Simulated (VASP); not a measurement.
```xyz
2
Lattice="1.6521 -2.7927 0.0000 1.6521 2.7927 0.0000 0.0000 0.0000 5.0253" Properties=species:S:1:pos:R:3 pbc="T T T"
Zr     1.6521     0.9309     1.2563
Zr     1.6817    -0.9309     3.7689
```

The base run (VASP): PBE GGA, plane waves, VASP's PBE PAW potentials (set 64). Settings: 400 eV cut-off, 12×12×7 Γ-centred mesh, first-order Methfessel-Paxton smearing of 0.10 eV, potentials Zr_sv.

One setting is varied; ΔE counts from the base run. The base run took about 80 core-seconds. Times come from single runs on busy shared machines, so they are rough: good to a factor of about 2.

```tsv
setting	cost over the base run	electronic steps	ΔE (meV/atom)
base run	reference	12	0.0
ALGO = All	within a factor of 2	19	0.0
ALGO = Conjugate	within a factor of 2	19	0.0
ALGO = Fast	within a factor of 2	19	0.0
ALGO = VeryFast	[?]	[?]	[?]
```

Complete the blanks.

- ALGO = VeryFast, cost over the base run: about 3 times
- ALGO = VeryFast, electronic steps: 34
- ALGO = VeryFast, ΔE (meV/atom): 5.3

ALGO only picks the electronic solver (Normal in the base run), so the converged energy should not depend on it. The VeryFast run stopped above the ground state that the other four runs agree on: its ΔE is an error of the solver, not a property of Zr.

Left out are runs that failed, have no time on record or changed the cell.

The compound is Zr in the hcp structure. The cell was not relaxed at this level, it is distorted from the ideal structure.
